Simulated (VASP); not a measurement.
Data:

```xyz
4
Lattice="1.8665 -3.2329 0.0000 1.8665 3.2329 0.0000 0.0000 0.0000 5.5536" Properties=species:S:1:pos:R:3 pbc="T T T"
Mn     1.8665    -3.2329     2.7768
Mn     1.8665    -3.2329     5.5536
As     1.8665     1.0776     1.3884
As     1.8665    -1.0776     4.1652
```
Starting moments (μB, in the order of the record's atoms Mn Mn As As): 3.2 3.2 -0.1 -0.1.

Method: revPBE GGA, VASP's PBE PAW potentials (set 64) (plane waves; VASP). Settings: 520 eV cut-off, Gaussian smearing of 0.050 eV, potentials Mn_pv As.

Task: What does the run give for the cell moment, band gap (along the path) with the smallest direct gap where there is one?

Result: 
```json
{
 "band gap (along the path)": "none (metal, semimetal or under 0.01 eV)",
 "cell_moment": "6.27 μB"
}
```

Only differences to runs with the same potentials and settings are physical.

The compound is MnAs in the NiAs type structure. It was relaxed first.
